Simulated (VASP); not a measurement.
OSZICAR of a VASP run on HfS$_{2}$ (1T layered):

**OSZICAR**
```
       N       E                     dE             d eps       ncg     rms          rms(c)
DAV:   1     0.936057353618E+02    0.93606E+02   -0.10488E+04   720   0.120E+03
DAV:   2    -0.189649831385E+02   -0.11257E+03   -0.10999E+03   937   0.247E+02
DAV:   3    -0.247198769166E+02   -0.57549E+01   -0.57445E+01   986   0.524E+01
DAV:   4    -0.248021802299E+02   -0.82303E-01   -0.82271E-01  1002   0.705E+00
DAV:   5    -0.248041429219E+02   -0.19627E-02   -0.19625E-02  1022   0.101E+00    0.484E+01
DAV:   6    -0.230266735651E+02    0.17775E+01   -0.59538E+00   867   0.121E+01    0.367E+01
DAV:   7    -0.229853827935E+02    0.41291E-01   -0.18394E+00   938   0.846E+00    0.354E+00
DAV:   8    -0.229227391137E+02    0.62644E-01   -0.31949E-01   818   0.349E+00    0.183E+00
DAV:   9    -0.229205795258E+02    0.21596E-02   -0.29871E-02  1066   0.114E+00    0.904E-01
DAV:  10    -0.229205996225E+02   -0.20097E-04   -0.30543E-03   965   0.314E-01    0.305E-01
DAV:  11    -0.229207095234E+02   -0.10990E-03   -0.60533E-04   993   0.149E-01    0.329E-01
DAV:  12    -0.229206849756E+02    0.24548E-04   -0.11111E-04   965   0.583E-02    0.881E-02
DAV:  13    -0.229206881144E+02   -0.31388E-05   -0.10730E-05   916   0.234E-02    0.176E-02
DAV:  14    -0.229206891570E+02   -0.10426E-05   -0.16623E-06  1008   0.940E-03    0.688E-03
DAV:  15    -0.229206891863E+02   -0.29299E-07   -0.14089E-07   777   0.285E-03
   1 F= -.22920689E+02 E0= -.22920689E+02  d E =-.807208E-21
```

Question: Which electronic solver shows in the log?

Answer: It is blocked Davidson (ALGO = Normal, or the opening steps of other solvers). The INCAR had ALGO = Normal.

Question: Can the final energy be trusted as converged?

Answer: The run converged. It stopped with EDIFF = 1E-7, NELM = 100 (PBE GGA, plane waves, VASP's PBE PAW potentials (set 64)). Without a dispersion term in the relaxation, distances and binding between the weakly bound layers, chains or molecules are unreliable, and so is what depends on them.

The compound is HfS2 in the 1T layered structure. It was relaxed first, which changed the volume by +13 %.
